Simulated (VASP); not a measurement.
Energy against volume of K$_{2}$S (antifluorite). Method: PBE GGA, VASP's PBE PAW potentials (set 64) (plane waves; VASP). Run with 520 eV cut-off, 5×5×5 Γ-centred mesh, Gaussian smearing of 0.050 eV, potentials K_sv S.

```tsv
V (Å³/atom)	E (eV/atom)
33.518	-3.13768
34.555	-3.14026
35.591	-3.13921
36.628	-3.13505
```

**Question.** Fit these four points and predict the energy of the run at 32.482 Å³/atom.

**Answer.** A cubic in V^(−2/3), the third-order Birch-Murnaghan form, passes through the four points with V0 = 34.75 Å³/atom and B0 = 18 GPa, and gives -3.1309 eV/atom there. The run gave -3.1308 eV/atom, +0.1 meV/atom from the fit; all five points give B0 = 18 GPa.

The compound is K2S in the antifluorite structure. It was relaxed first.
